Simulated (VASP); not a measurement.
Given:

```
CELL_PARAMETERS angstrom
      8.02197     0.00000     0.00000
     -4.01098     6.94723     0.00000
      0.00000     0.00000    24.88429
ATOMIC_POSITIONS crystal
  Rb 0.33333 0.66667 0.35062
  Rb 0.00000 0.00000 0.40627
  Rb 0.66667 0.33333 0.45903
  Rb 0.33333 0.66667 0.54097
  Rb 0.00000 0.00000 0.59373
  Rb 0.66667 0.33333 0.64938
```

All values below come from PBE GGA, VASP's PBE PAW potentials (set 64) (plane waves; VASP 6.6.1). Numerical set-up: PREC = Normal, 400 eV cut-off, 4×4×1 Γ-centred mesh, first-order Methfessel-Paxton smearing of 0.10 eV, potentials Rb_sv.

### Question
Predict the energy per atom (σ→0), band gap (on the k-mesh) with the smallest direct gap where there is one.

### Answer

```json
{
  "band gap (on the k-mesh)": "none (metal, semimetal or under 0.01 eV)",
  "energy per atom (σ→0)": "-0.822 eV/atom"
}
```

Total energies compare only between runs with the same potentials, cut-off and functional.

The cell is a thin slab with vacuum, built from Rb (bcc): (111) face.
